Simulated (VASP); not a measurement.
# ZnCdO2 (P1) in VASP: notebook

The runs below take ZnCdO2 through single point, with PBEsol.

Everything below comes from runs of VASP 6.6.1. Logs are shortened: lines on timing, memory, paths and dates and some standing lists are left out, and cuts for length are marked.

### Step 1. The cell of the first run

The typed cell holds 16 atoms: a = 6.900 Å, b = 5.976 Å, c = 5.464 Å, α = 90.00°, β = 90.00°, γ = 90.00°.

### Step 2. Single point, PBEsol

Input file INCAR:

```
SYSTEM = ZnCdO2
ALGO = Normal
EDIFF = 1E-6
ENCUT = 600
GGA = PS
GGA_COMPAT = .False.
ISIF = 2
ISMEAR = -1
LASPH = .True.
LCHARG = .False.
LREAL = .False.
LWAVE = .False.
NBANDS = 86
NELM = 120
PREC = Accurate
SIGMA = 0.05
```

Input file KPOINTS:

```
k-points
0
Gamma
  1 1 1
  0 0 0
```

Input file POSCAR:

```
ZnCdO2
1.0
    6.9001530000      0.0000000000      0.0000000000
    0.0000000000      5.9757080000      0.0000000000
    0.0000000000      0.0000000000      5.4641410000
Cd Zn O
4 4 8
Direct
    0.2633700000      0.1751470000      0.4494810000
    0.0064920000      0.2801370000      0.9809060000
    0.5068740000      0.3317920000      0.0207520000
    0.2244750000      0.8606210000      0.9932710000
    0.0015580000      0.6799260000      0.4849580000
    0.7316860000      0.1331710000      0.4804100000
    0.4925000000      0.6853880000      0.4915130000
    0.7698440000      0.8103110000      0.0196190000
    0.0136990000      0.3541730000      0.3632340000
    0.4873180000      0.3222800000      0.4117210000
    0.2366560000      0.8127500000      0.3686750000
    0.7531640000      0.8088360000      0.3713990000
    0.2374840000      0.1648700000      0.8558840000
    0.0060430000      0.6589510000      0.8709540000
    0.7318400000      0.1485910000      0.8689720000
    0.4927990000      0.6761120000      0.9013610000
```

Potentials or basis: VASP PAW PBE potentials, release 64 (Cd, Zn, O).

On the command line:

```bash
cat potpaw_PBE.64/Cd/POTCAR potpaw_PBE.64/Zn/POTCAR potpaw_PBE.64/O/POTCAR > POTCAR
mpirun -np 1 vasp_gam > vasp.out
```

OUTCAR:

```text
SYSTEM = ZnCdO2
   EDIFF = 1E-6
   ENCUT = 600
   GGA = PS
   ISIF = 2
   ISMEAR = -1
   LASPH = .True.
   LREAL = .False.
   NELM = 120
   PREC = Accurate

 ion  position               nearest neighbor table
   1  0.263  0.175  0.449-  10 1.79   9 2.08  11 2.22  13 2.23   3 3.03   4 3.13   2 3.18   6 3.25
                             7 3.33   2 3.46   4 3.53   3 3.67
   2  0.006  0.280  0.981-  13 1.87   9 2.14  15 2.14  14 2.34   4 2.92   1 3.18   8 3.25   1 3.46
                             3 3.47   3 3.47   4 3.78
   3  0.507  0.332  0.021-  15 2.07  10 2.14  16 2.16  13 2.29   1 3.03   6 3.18   7 3.33   8 3.39
                             4 3.43   2 3.47   2 3.47   1 3.67   4 3.72
   4  0.224  0.861  0.993-  13 1.97  14 2.04  11 2.07  16 2.21   2 2.92   1 3.13   8 3.15   5 3.28
                             5 3.35   3 3.43   1 3.53   3 3.72   2 3.78
   5  0.002  0.680  0.485-  11 1.91  12 1.98   9 2.06  14 2.11   4 3.28   4 3.35
   6  0.732  0.133  0.480-  12 2.03  10 2.06  15 2.13   9 2.44   3 3.18   1 3.25
   7  0.492  0.685  0.492-  11 2.04  12 2.05  10 2.21  16 2.24   3 3.33   1 3.33
   8  0.770  0.810  0.020-  12 1.93  14 2.03  16 2.17  15 2.20   4 3.15   2 3.25   3 3.39
   9  0.014  0.354  0.363-   5 2.06   1 2.08   2 2.14   6 2.44
  10  0.487  0.322  0.412-   1 1.79   6 2.06   3 2.14   7 2.21
  11  0.237  0.813  0.369-   5 1.91   7 2.04   4 2.07   1 2.22
  12  0.753  0.809  0.371-   8 1.93   5 1.98   6 2.03   7 2.05
  13  0.237  0.165  0.856-   2 1.87   4 1.97   1 2.23   3 2.29
  14  0.006  0.659  0.871-   8 2.03   4 2.04   5 2.11   2 2.34
  15  0.732  0.149  0.869-   3 2.07   6 2.13   2 2.14   8 2.20
  16  0.493  0.676  0.901-   3 2.16   8 2.17   4 2.21   7 2.24

  LATTYP: Found a simple orthorhombic cell.
 ALAT       =     5.4641410000
 B/A-ratio  =     1.0936225840
 C/A-ratio  =     1.2628065418

  Lattice vectors:

 A1 = (   0.0000000000,   0.0000000000,  -5.4641410000)
 A2 = (   0.0000000000,   5.9757080000,   0.0000000000)
 A3 = (   6.9001530000,   0.0000000000,   0.0000000000)

Analysis of symmetry for initial positions (statically):
=====================================================================
 Subroutine PRICEL returns:
 Original cell was already a primitive cell.

 Routine SETGRP: Setting up the symmetry group for a
 simple orthorhombic supercell.

 Subroutine GETGRP returns: Found  1 space group operations
 (whereof  1 operations were pure point group operations)
 out of a pool of  8 trial point group operations.

The static configuration has the point symmetry C_1 .

Analysis of symmetry for dynamics (positions and initial velocities):
=====================================================================
 Subroutine PRICEL returns:
 Original cell was already a primitive cell.

 Routine SETGRP: Setting up the symmetry group for a
 simple orthorhombic supercell.

 Subroutine GETGRP returns: Found  1 space group operations
 (whereof  1 operations were pure point group operations)
 out of a pool of  8 trial point group operations.

The dynamic configuration has the point symmetry C_1 .

 Subroutine INISYM returns: Found  1 space group operations
 (whereof  1 operations are pure point group operations),
 and found     1 'primitive' translations

----------------------------------------------------------------------------------------

                                     Primitive cell

  volume of cell :     225.3046

  direct lattice vectors                    reciprocal lattice vectors
     6.900153000  0.000000000  0.000000000     0.144924323  0.000000000  0.000000000
     0.000000000  5.975708000  0.000000000     0.000000000  0.167344188  0.000000000
     0.000000000  0.000000000  5.464141000     0.000000000  0.000000000  0.183011383

  length of vectors
     6.900153000  5.975708000  5.464141000     0.144924323  0.167344188  0.183011383

  position of ions in fractional coordinates (direct lattice)
     0.263370000  0.175147000  0.449481000
     0.006492000  0.280137000  0.980906000
     0.506874000  0.331792000  0.020752000
     0.224475000  0.860621000  0.993271000
     0.001558000  0.679926000  0.484958000
     0.731686000  0.133171000  0.480410000
[... 8 lines left out ...]
     0.731840000  0.148591000  0.868972000
     0.492799000  0.676112000  0.901361000

  ion indices of the primitive-cell ions
   primitive index   ion index
                 1           1
                 2           2
                 3           3
                 4           4
                 5           5
                 6           6
[... 8 lines left out ...]
                15          15
                16          16

----------------------------------------------------------------------------------------

 KPOINTS: k-points

Automatic generation of k-mesh.
 Grid dimensions read from file:
 generate k-points for:    1    1    1

 Generating k-lattice:

  Cartesian coordinates                     Fractional coordinates (reciprocal lattice)
     0.144924323  0.000000000  0.000000000     1.000000000  0.000000000  0.000000000
     0.000000000  0.167344188  0.000000000     0.000000000  1.000000000  0.000000000
     0.000000000  0.000000000  0.183011383     0.000000000  0.000000000  1.000000000

  Length of vectors
     0.144924323  0.167344188  0.183011383

  Shift w.r.t. Gamma in fractional coordinates (k-lattice)
     0.000000000  0.000000000  0.000000000

 Subroutine IBZKPT returns following result:
 ===========================================

 Found      1 irreducible k-points:

 Following reciprocal coordinates:
            Coordinates               Weight
  0.000000  0.000000  0.000000      1.000000
   k-points           NKPTS =      1   k-points in BZ     NKDIM =      1   number of bands    NBANDS=     86
   number of dos      NEDOS =    301   number of ions     NIONS =     16
   total plane-waves  NPLWV = 129024
   dimension x,y,z NGX =    56 NGY =   48 NGZ =   48
   dimension x,y,z NGXF=   112 NGYF=   96 NGZF=   96
   ions per type =               4   4   8
   NGX,Y,Z   is equivalent  to a cutoff of  13.49, 13.35, 14.60 a.u.
   NGXF,Y,Z  is equivalent  to a cutoff of  26.98, 26.71, 29.21 a.u.
 SYSTEM =  ZnCdO2
   PREC   = accura    normal or accurate (medium, high low for compatibility)
   ISTART =      0    job   : 0-new  1-cont  2-samecut
   ICHARG =      2    charge: 1-file 2-atom 10-const
   ISPIN  =      1    spin polarized calculation?
   LNONCOLLINEAR =      F non collinear calculations
   LSORBIT =      F    spin-orbit coupling
   LASPH  =      T    aspherical Exc in radial PAW
   ENCUT  =  600.0 eV  44.10 Ry    6.64 a.u.  13.78 11.93 10.91*2*pi/ulx,y,z
   NELM   =    120;   NELMIN=  2; NELMDL= -5     # of ELM steps
   EDIFF  = 0.1E-05   stopping-criterion for ELM
   LREAL  =      F    real-space projection
   EDIFFG = 0.1E-04   stopping-criterion for IOM
   NSW    =      0    number of steps for IOM
   IBRION =     -1    ionic relax: 0-MD 1-quasi-New 2-CG
   NFREE  =      0    steps in history (QN), initial steepest desc. (CG)
   ISIF   =      2    stress and relaxation
   ISYM   =      2    0-nonsym 1-usesym 2-fastsym
   POTIM  = 0.5000    time-step for ionic-motion
   TEBEG  =    0.0;   TEEND  =   0.0 temperature during run
   PSTRESS=    0.0 pullay stress
   NELECT =     144.0000    total number of electrons
   NUPDOWN=      -1.0000    fix difference up-down
   EMIN   =  10.00;   EMAX   =-10.00  energy-range for DOS
   EFERMI =   0.00;   METHOD = LEGACY
   ISMEAR =    -1;   SIGMA  =   0.05  broadening in eV -4-tet -1-fermi 0-gaus
   EFERMI_NEDOS =   21; number of points for ismear=-14 and -15
   IALGO  =     38    algorithm
   IMIX   =      4    mixing-type and parameters
     AMIX     =   0.40;   BMIX     =  1.00
     AMIX_MAG =   1.60;   BMIX_MAG =  1.00
  volume/ion in A,a.u.               =      14.08        95.03
  Fermi-wavevector in a.u.,A,eV,Ry     =   1.410173  2.664840 27.056373  1.988587
  Thomas-Fermi vector in A             =   2.532154
   LORBIT       =      0    0 simple, 1 ext, 2 COOP (PROOUT), +10 PAW based schemes
   GGA     = PS    functional components
   LHFCALC =     F    Hartree Fock is set to
   AEXX    =    0.0000 exact exchange contribution
   IVDW    =     0    specifies the selected vdW correction
   LEPSILON=     F    determine dielectric tensor
   LRPA    =     F    only Hartree local field effects (RPA)
 non-spin polarized calculation
  energy-cutoff  :      600.00
  volume of cell :      225.30
 maximum number of plane-waves:      3745
 NGX is ok and might be reduce to    54
   NGX = 27   NGY = 23   NGZ = 21

 number of electron     144.0000012 magnetization

 Free energy of the ion-electron system (eV)
  ---------------------------------------------------
  ext. energy  EPLUGINS =         0.00000000
  ---------------------------------------------------
  free energy    TOTEN  =       -67.21334215 eV

  energy without entropy =      -67.04072772  energy(sigma->0) =      -67.12703494

 E-fermi :   0.6441     XC(G=0): -10.8019

 val. band max:        0.5779756883   @ k =   0.0000   0.0000   0.0000
 cond. band min:       0.6658888043   @ k =   0.0000   0.0000   0.0000
 fundamental gap:      0.0879131160
 Fermi energy:         0.6440929789

 k-point     1 :       0.0000    0.0000    0.0000
  band No.  band energies     occupation
      1     -17.4482      2.00000
      2     -17.2743      2.00000
      3     -17.0406      2.00000
      4     -16.6349      2.00000
      5     -16.2097      2.00000
      6     -16.0676      2.00000
[... 76 lines left out ...]
     83       8.0767      0.00000
     84       8.2102      0.00000
 [bands above 84 left out]

------------------------ aborting loop because EDIFF is reached ----------------------------------------

  FORCE on cell =-STRESS in cart. coord.  units (eV):
  Direction    XX          YY          ZZ          XY          YZ          ZX
  --------------------------------------------------------------------------------------
  -------------------------------------------------------------------------------------
  Total       20.3367402      2.6238470     -4.3123359      3.4724466     -0.6809652     -4.1078442
  in kB      144.6178622     18.6586020    -30.6657207     24.6931315     -4.8424540    -29.2115468
  external PRESSURE =      44.2035812 kB  Pullay stress =       0.0000000 kB

 VOLUME and BASIS-vectors are now :
 -----------------------------------------------------------------------------
  energy-cutoff  :      600.00
  volume of cell :      225.30
      direct lattice vectors                 reciprocal lattice vectors
     6.900153000  0.000000000  0.000000000     0.144924323  0.000000000  0.000000000
     0.000000000  5.975708000  0.000000000     0.000000000  0.167344188  0.000000000
     0.000000000  0.000000000  5.464141000     0.000000000  0.000000000  0.183011383

 POSITION                                       TOTAL-FORCE (eV/Angst)
 -----------------------------------------------------------------------------------
      1.81729      1.04663      2.45603        -6.480143     -4.258287      1.543612
      0.04480      1.67402      5.35981        -4.320952      3.345826      0.887535
      3.49751      1.98269      0.11339        -0.584188      0.682622     -1.274615
      1.54891      5.14282      5.42737         1.620708     -2.340017     -0.425986
      0.01075      4.06304      2.64988        -0.102118     -1.236466      0.724166
      5.04875      0.79579      2.62503         0.409250      0.612669      0.716796
[... 8 lines left out ...]
      5.04981      0.88794      4.74819         0.676598     -1.835517     -0.972582
      3.40039      4.04025      4.92516         1.090207      0.305087     -0.796984
 -----------------------------------------------------------------------------------
    total drift:                               -0.001192      0.002762      0.001615

  FREE ENERGIE OF THE ION-ELECTRON SYSTEM (eV)
  ---------------------------------------------------
  free  energy   TOTEN  =       -67.2133421548 eV

  energy  without entropy=      -67.0407277187  energy(sigma->0) =      -67.12703494
```

It took 61 s on 1 thread of Intel Xeon 8481C, shared host; peak memory 0.33 GiB.

What came out:

| Property | Result |
| --- | --- |
| Free energy | -67.2133 eV |
| Pressure | 4.4 GPa |
| Largest force | 9.271 eV/Å |

Forces in eV/Å, atoms in the order of the input:
```
Cd  -6.480 -4.258  1.544
Cd  -4.321  3.346  0.888
Cd  -0.584  0.683 -1.275
Cd   1.621 -2.340 -0.426
Zn  -0.102 -1.236  0.724
Zn   0.409  0.613  0.717
Zn  -0.081 -0.584  0.666
Zn  -0.811  0.037 -1.543
O   -2.288  0.265  0.974
O    8.085  4.532  0.189
O    0.934 -0.155  1.866
O   -0.701  0.663  0.694
O    4.833  0.730 -2.518
O   -2.280 -0.764 -0.731
O    0.677 -1.836 -0.973
O    1.090  0.305 -0.797
```

Stress tensor (GPa, compression positive):
```
14.46  2.47 -2.92
 2.47  1.87 -0.48
-2.92 -0.48 -3.07
```

Levels at points of the mesh, in eV from the Fermi level:
```
           k point  band 69  band 70  band 71  band 72  band 73  band 74  band 75  band 76
(0.00, 0.00, 0.00)    -0.63    -0.19    -0.08    -0.07     0.02     4.08     4.17     4.61
```

Caveat: the k points lie up to 1.15 Å⁻¹ apart, too coarse for converged energies, forces and pressures; the PAW data sets were made with another functional, which shifts forces and pressure a little.

### Step 3. Single point, PBEsol

Input file INCAR:

```
PREC = Accurate
ENCUT = 600
EDIFF = 1E-6
ISMEAR = -1
SIGMA = 0.05
LREAL = False
LASPH = True
NELM = 120
ALGO = Normal
ISIF = 2
LWAVE = False
LCHARG = False
GGA = PS
NBANDS = 86
GGA_COMPAT = False
```

Input file KPOINTS:

```
regular mesh
0
Gamma
  2 2 1
```

POSCAR is that of step 2.

Potentials or basis: VASP PAW PBE potentials, release 64 (Cd, Zn, O).

On the command line:

```bash
cat potpaw_PBE.64/Cd/POTCAR potpaw_PBE.64/Zn/POTCAR potpaw_PBE.64/O/POTCAR > POTCAR
mpirun -np 1 vasp_std > vasp.out
```

Wall time 2.4 min (1 thread of Intel Xeon 8481C, shared host); peak memory 0.36 GiB.

It converged, with:

- Free energy: -68.5714 eV
- Pressure: 4.4 GPa
- Largest force: 9.319 eV/Å
- Band gap on the k mesh: 0.07 eV

Forces in eV/Å, atoms in the order of the input:
```
Cd  -6.647 -4.139  1.439
Cd  -4.404  3.345  0.796
Cd  -0.669  0.641 -1.305
Cd   1.548 -2.515 -0.579
Zn  -0.136 -1.265  0.818
Zn   0.404  0.840  0.785
Zn  -0.122 -0.652  0.773
Zn  -0.822 -0.103 -1.752
O   -2.249 -0.046  1.165
O    8.217  4.396  0.073
O    0.950 -0.190  2.080
O   -0.636  0.726  0.829
O    5.009  0.816 -2.327
O   -2.295 -0.518 -0.872
O    0.653 -1.772 -0.966
O    1.200  0.434 -0.957
```

Stress tensor (GPa, compression positive):
```
12.87  2.52 -3.03
 2.52  3.81 -0.71
-3.03 -0.71 -3.49
```

Levels at points of the mesh, in eV from the valence-band top:
| k point | band 70 | band 71 | band 72 | band 73 | band 74 | band 75 |
| --- | --- | --- | --- | --- | --- | --- |
| (0.00, 0.00, 0.00) | -0.16 | -0.01 | 0.00 | 0.07 | 4.10 | 4.14 |
| (0.50, 0.00, 0.00) | -0.50 | -0.27 | -0.17 | 1.87 | 2.06 | 4.90 |
| (0.00, 0.50, 0.00) | -0.43 | -0.36 | -0.19 | 2.04 | 2.47 | 4.31 |
| (0.50, 0.50, 0.00) | -0.56 | -0.50 | -0.43 | 2.69 | 3.15 | 3.35 |

Caveat: the k points lie up to 1.15 Å⁻¹ apart, too coarse for converged energies, forces and pressures; semilocal functionals underestimate gaps, and a narrow one can read as zero; the PAW data sets were made with another functional, which shifts forces and pressure a little.

### Step 4. Single point, PBEsol

Input file INCAR:

```
PREC = Accurate
ENCUT = 600
EDIFF = 1E-6
ISMEAR = -1
SIGMA = 0.05
LREAL = F
LASPH = T
NELM = 120
ALGO = Normal
ISIF = 2
LWAVE = F
LCHARG = F
GGA = PS
NBANDS = 86
GGA_COMPAT = F
```

Input file KPOINTS:

```
Automatic mesh
0
Gamma
  2 2 2
  0.5 0.5 0.5
```

POSCAR is that of step 3.

On the command line:

```bash
cat potpaw_PBE.64/Cd/POTCAR potpaw_PBE.64/Zn/POTCAR potpaw_PBE.64/O/POTCAR > POTCAR
mpirun -np 1 vasp_std > vasp.out
```

Wall time 2.6 min (1 thread of Intel Xeon 8481C, shared host); peak memory 0.38 GiB.

It converged, with:

| Property | Result |
| --- | --- |
| Free energy | -67.5191 eV |
| Pressure | 6.2 GPa |
| Largest force | 9.360 eV/Å |
| Band gap on the k mesh | 2.01 eV |

Forces on the atoms (eV/Å):
```
Cd  -6.544 -4.062  1.794
Cd  -4.393  3.096  1.026
Cd  -0.584  0.672 -1.169
Cd   1.376 -2.185 -0.259
Zn  -0.132 -1.272  0.958
Zn   0.390  0.772  0.947
Zn  -0.156 -0.606  0.872
Zn  -0.704 -0.169 -1.761
O   -2.267  0.255  1.012
O    8.282  4.347 -0.329
O    1.051 -0.506  1.911
O   -0.658  0.815  0.644
O    4.829  0.620 -2.372
O   -2.345 -0.456 -1.062
O    0.579 -1.736 -1.067
O    1.276  0.414 -1.143
```

Stress tensor (GPa, compression positive):
```
12.49  2.67 -3.03
 2.67  3.74 -0.76
-3.03 -0.76  2.34
```

Levels at points of the mesh, in eV from the valence-band top:
| k point | band 68 | band 69 | band 70 | band 71 | band 72 | band 73 | band 74 | band 75 | band 76 | band 77 |
| --- | --- | --- | --- | --- | --- | --- | --- | --- | --- | --- |
| (0.25, 0.25, 0.25) | -0.63 | -0.58 | -0.53 | -0.13 | -0.04 | 2.04 | 3.61 | 4.17 | 4.46 | 5.22 |

Caveat: the k points lie up to 0.57 Å⁻¹ apart; the PAW data sets were made with another functional, which shifts forces and pressure a little; a shifted mesh leaves out Γ, where band edges can lie. A k mesh can miss the band edges.

### Step 5. The runs side by side

```csv
k mesh,gap on the mesh (eV),pressure (GPa),largest force (eV/Å)
1 × 1 × 1,-,4.4,9.27
2 × 2 × 1,0.07,4.4,9.32
"2 × 2 × 2, shifted",2.01,6.2,9.36
```

Alike in all rows: task single point; level PBEsol; potentials or basis VASP PAW PBE potentials, release 64 (Cd, Zn, O); no spin polarisation; cell as given; cutoff (eV) 600; smearing fermi-dirac 0.05 eV.

Caveats: all runs use coarse meshes; the PAW data sets were made with another functional, which shifts forces and pressure a little; semilocal functionals underestimate gaps, and a narrow one can read as zero (at least some runs); a shifted mesh leaves out Γ, where band edges can lie (at least some runs).

Absolute energies hang on the potentials; compare differences alone.
